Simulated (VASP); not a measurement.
# SrTe in VASP: how settings move the PBE single point

The PBE single point of rocksalt SrTe, under -1.0 % strain along z alone is repeated with altered inputs. Which of them can be trusted?

Code: VASP 6.6.1. PAW datasets, plane waves. Computed at 0 K without zero-point motion; spin polarisation is off.

### Step 1. The structure to begin with

The cell comes from an earlier relaxation with r2SCAN in another program, then strained, with the atoms relaxed again.

It is tetragonal, I4/mmm (No. 139); a = 4.742 Å, c = 6.640 Å in the conventional setting, 37.32 Å³ an atom. Near Sr stand 6 Te at 3.32–3.35 Å; near Te stand 6 Sr at 3.32–3.35 Å.

Coordinates:

```
CELL_PARAMETERS angstrom
0.00000 3.35276 3.32024
3.35276 0.00000 3.32024
3.35276 3.35276 0.00000
ATOMIC_POSITIONS crystal
Sr 0.00000 0.00000 0.00000
Te 0.50000 0.50000 0.50000
```

### Step 2. The reference run

INCAR

```
ENCUT = 520.000000
SIGMA = 0.020000
EDIFF = 1.00e-07
GGA = PE
PREC = Accurate
IBRION = -1
ISIF = 2
ISMEAR = -1
NBANDS = 15
NELM = 120
NSW = 0
LASPH = .TRUE.
LCHARG = .FALSE.
LWAVE = .FALSE.
LREAL = .FALSE.
```

KPOINTS

```
KPOINTS created by Atomic Simulation Environment
0
Gamma
6 6 6
0 0 0
```

POSCAR

```
Sr Te
 1.0000000000000000
     0.0000000000000000    3.3527582051999998    3.3202364505999999
     3.3527582051999998    0.0000000000000000    3.3202364505999999
     3.3527582051999998    3.3527582051999998    0.0000000000000000
 Sr  Te
   1   1
Cartesian
  0.0000000000000000  0.0000000000000000  0.0000000000000000
  3.3527582052000007  3.3527582052000007  3.3202364506000008
```

A file KPOINTS_OPT adds named points for the levels; it doesn't enter the self-consistent loop.

Potentials: the recommended PBE PAW datasets, 16 valence electrons.

Run with:

```sh
$ mpirun -np 1 vasp_std
```

The closing lines of the self-consistent loop in OSZICAR:

```text
DAV:  12    -0.826433879306E+01   -0.27756E-05   -0.11364E-05  1012   0.162E-02    0.282E-02
DAV:  13    -0.826433920640E+01   -0.41334E-06   -0.37333E-07  1222   0.363E-03    0.777E-03
DAV:  14    -0.826433929939E+01   -0.92989E-07   -0.64661E-08   779   0.128E-03
   1 F= -.82643393E+01 E0= -.82643393E+01  d E =-.195769E-11
```

It took 35 s on 1 MPI rank of Intel Xeon Platinum 8488C, shared host; peak memory 0.23 GiB.

Values of the reference: energy (σ→0) -8.2643 eV, pressure 0.63 GPa, gap on the mesh 1.71 eV.

### Step 3. Altered input 1

INCAR

```
ENCUT = 520.000000
EDIFF = 1.00e-07
PREC = Accurate
IBRION = -1
ISIF = 2
NSW = 0
LASPH = .TRUE.
LCHARG = .FALSE.
LWAVE = .FALSE.
LREAL = .FALSE.
ISMEAR = 0
SIGMA = 0.1
NBANDS = 48
METAGGA = MBJ
NELM = 85
```

KPOINTS is that of step 2.

POSCAR is that of step 2.

Run with:

```sh
$ mpirun -np 1 vasp_std
```

Printed to the terminal (iteration lines stand in OSZICAR):

```text
POSCAR found type information on POSCAR SrTe
 POSCAR found :  2 types and       2 ions
 -----------------------------------------------------------------------------
|                                                                             |
|                                                                             |
|     You enforced a specific xc type in the INCAR file but a different       |
|     I HOPE YOU KNOW WHAT YOU ARE DOING!                                     |
|                                                                             |
 -----------------------------------------------------------------------------

 LDA part: xc-table for (None), standard interpolation
 POSCAR, INCAR and KPOINTS ok, starting setup
 FFT: planning ... GRIDC
 FFT: planning ... GRID_SOFT
 FFT: planning ... GRID
 WAVECAR not read
 entering main loop
```

OSZICAR (excerpt; [...] marks lines left out):

```text
N       E                     dE             d eps       ncg     rms          rms(c)
DAV:   1     0.563680514783E+03    0.56368E+03   -0.54133E+03  2880   0.290E+02
DAV:   2     0.482823774865E+03   -0.80857E+02   -0.76184E+02  3496   0.902E+01
DAV:   3     0.479722813636E+03   -0.31010E+01   -0.30364E+01  3920   0.139E+01
DAV:   4     0.479667443699E+03   -0.55370E-01   -0.55319E-01  3440   0.160E+00
DAV:   5     0.479667029637E+03   -0.41406E-03   -0.41406E-03  3448   0.151E-01    0.236E+01
DAV:   6     0.478575205310E+03   -0.10918E+01   -0.47428E+00  4984   0.641E+00    0.133E+01
DAV:   7     0.479901973148E+03    0.13268E+01   -0.51994E-01  3160   0.288E+00    0.436E+00
DAV:   8     0.480237877093E+03    0.33590E+00   -0.23868E-01  3280   0.126E+00    0.310E+00
DAV:   9     0.480518159160E+03    0.28028E+00   -0.62039E-02  3440   0.617E-01    0.320E+00
DAV:  10     0.481025856211E+03    0.50770E+00   -0.49387E-02  3344   0.606E-01    0.983E-01
[... 26 lines left out ...]
DAV:  37     0.480960020714E+03    0.70831E-05   -0.22143E-11  1584   0.112E-05    0.750E-05
DAV:  38     0.480960026524E+03    0.58104E-05   -0.16708E-11  1584   0.117E-05    0.510E-05
DAV:  39     0.480960033932E+03    0.74075E-05   -0.13877E-11  1560   0.976E-06    0.169E-05
DAV:  40     0.480960035266E+03    0.13340E-05   -0.13555E-12  1584   0.755E-06    0.187E-05
DAV:  41     0.480960038379E+03    0.31128E-05    0.39907E-12  1576   0.264E-06    0.348E-06
DAV:  42     0.480960037353E+03   -0.10259E-05   -0.10252E-12  1568   0.347E-06    0.819E-06
DAV:  43     0.480960037602E+03    0.24863E-06   -0.46770E-12  1544   0.159E-06    0.394E-06
DAV:  44     0.480960037377E+03   -0.22496E-06    0.55747E-12  1560   0.434E-07    0.443E-06
DAV:  45     0.480960037682E+03    0.30567E-06    0.62315E-12  1536   0.339E-07    0.181E-06
DAV:  46     0.480960037712E+03    0.29743E-07    0.40215E-12  1520   0.343E-07
   1 F= 0.48096004E+03 E0= 0.48096004E+03  d E =-.309109E-17
```

Parts of OUTCAR:

```text
k-points           NKPTS =     30   k-points in BZ     NKDIM =     30   number of bands    NBANDS=     48

   NELECT =      16.0000    total number of electrons

   dimension x,y,z NGX =    36 NGY =   36 NGZ =   36
   dimension x,y,z NGXF=    72 NGYF=   72 NGZF=   72

  energy-cutoff  :      520.00
  volume of cell :       74.65
      direct lattice vectors                 reciprocal lattice vectors
     0.000000000  3.352758205  3.320236451    -0.149130945  0.149130945  0.150591684
     3.352758205  0.000000000  3.320236451     0.149130945 -0.149130945  0.150591684
     3.352758205  3.352758205  0.000000000     0.149130945  0.149130945 -0.150591684

 k-points in reciprocal lattice and weights: KPOINTS created by Atomic Simulation Env
   0.00000000  0.00000000  0.00000000       0.005
   0.16666667 -0.00000000  0.00000000       0.037
   0.33333333  0.00000000  0.00000000       0.037
   0.50000000 -0.00000000  0.00000000       0.019
   0.16666667  0.16666667  0.00000000       0.009
   0.33333333  0.16666667  0.00000000       0.037
   0.50000000  0.16666667  0.00000000       0.037
  -0.33333333  0.16666667  0.00000000       0.037
[... 22 more k-points ...]

 E-fermi :   3.1132

 k-point     1 :       0.0000    0.0000    0.0000
  band No.  band energies     occupation
      1     -32.6323      2.00000
      2     -14.5452      2.00000
      3     -14.5452      2.00000
      4     -14.5421      2.00000
      5      -7.1833      2.00000
      6       2.5328      2.00000
      7       2.5328      2.00000
      8       2.5425      2.00000
      9       6.3215      0.00000
     10       6.3215      0.00000
     11       6.3776      0.00000
     12       6.3904      0.00000
     13       6.6504      0.00000
     14       6.6906      0.00000
     15      11.1195      0.00000
     16      14.2980      0.00000
     17      14.3930      0.00000
     18      14.3930      0.00000
     19      15.3476      0.00000
     20      15.3476      0.00000
     21      15.5533      0.00000
     22      17.1829      0.00000
     23      17.3365      0.00000
     24      19.9194      0.00000
     25      22.2146      0.00000
     26      22.2147      0.00000
     27      22.3653      0.00000
     28      23.9671      0.00000
     29      24.0550      0.00000
     30      24.0636      0.00000
     31      24.0636      0.00000
     32      24.3252      0.00000
     33      25.7903      0.00000
     34      25.9476      0.00000
     35      25.9476      0.00000
     36      29.9775      0.00000
     37      30.1797      0.00000
     38      30.1797      0.00000
     39      31.1085      0.00000
     40      31.2575      0.00000
     41      31.5651      0.00000
     42      31.5651      0.00000
     43      31.7031      0.00000
     44      33.3795      0.00000
     45      33.5355      0.00000
     46      33.5355      0.00000
     47      33.8389      0.00000
     48      33.9021      0.00000

[... the tables of k-points 2 to 30 left out ...]

  Total       11.7949843     11.7949843     11.9908287      0.0000000      0.0000000      0.0000000
  in kB      253.1654715    253.1654715    257.3690412      0.0000000      0.0000000      0.0000000
  external PRESSURE =     254.5666614 kB  Pullay stress =       0.0000000 kB

 POSITION                                       TOTAL-FORCE (eV/Angst)
 -----------------------------------------------------------------------------------
      0.00000      0.00000      0.00000        -0.000000      0.000000      0.000000
      3.35276      3.35276      3.32024         0.000000     -0.000000     -0.000000
 -----------------------------------------------------------------------------------
    total drift:                                0.000000      0.000000      0.000000

  FREE ENERGIE OF THE ION-ELECTRON SYSTEM (eV)
  ---------------------------------------------------
  free  energy   TOTEN  =       480.9600377120 eV

  energy  without entropy=      480.9600377120  energy(sigma->0) =      480.96003771
```

Wall time 5.5 min (1 MPI rank of Intel Xeon Platinum 8488C, shared host); peak memory 0.26 GiB.

Changed: ISMEAR = 0, SIGMA = 0.1, NBANDS = 48, METAGGA = MBJ, NELM = 85. VASP runs to the end. Its total energy is on another scale than the reference's; the gap on the mesh goes from 1.71 to 2.39 eV. The functional is now the modified Becke-Johnson potential, on datasets made with PBE. It is a potential without an energy, so only its levels mean something.

(Continued in part 2 of 2.)
